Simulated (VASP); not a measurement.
A VASP calculation is set up with these files.

**KPOINTS**
```
Automatic mesh
0
Gamma
5 5 5
0 0 0
```

POSCAR:
```
InSb
1
    0.0000000000     3.2400000000     3.2400000000
    3.2400000000     0.0000000000     3.2400000000
    3.2400000000     3.2400000000     0.0000000000
In Sb
1 1
Direct
  0.0000000000   0.0000000000   0.0000000000
  0.2500000000   0.2500000000   0.2500000000
```

INCAR:
```
SYSTEM = InSb
PREC = Accurate
ENCUT = 400
EDIFF = 1E-6
NELM = 100
ALGO = Normal
LREAL = .FALSE.
LASPH = .TRUE.
ISMEAR = 0
SIGMA = 0.05
LMAXMIX = 4
LWAVE = .FALSE.
LCHARG = .FALSE.
ISIF = 2
METAGGA = R2SCAN
LEPSILON = .TRUE.
```

POTCAR, in this order: In_d Sb (PBE.64 set). Program: vasp_std.

The run stops with an error.

### Question
From the input, find the fault in this run and mend it.

### Answer
The cause: LEPSILON was set with a meta-GGA. VASP stops with an error: You have switched on METAGGA and linear-response routines. This combination is currently not supported. If you have selected LEPSILON=.TRUE., you can try using LCALCEPS=.TRUE. instead. In all other cases, VASP will stop. SOOO sorry... ----> I REFUSE TO CONTINUE WITH THIS SICK JOB ... BYE!!! <---- To get past the stop, use a GGA with LEPSILON, or finite fields (LCALCEPS) with the meta-GGA. Both need a gap, though, and PBE gives this cell none on this mesh, so LEPSILON with PBE would give no meaningful static dielectric constant here. The plain static run on this cell (PBE GGA, plane waves, VASP's PBE PAW potentials (set 64)) converges, and its OSZICAR ends with
```
   1 F= -.68524082E+01 E0= -.68520997E+01  d E =-.617049E-03
```

The compound is InSb in the zinc blende structure. The cell was not relaxed at this level.
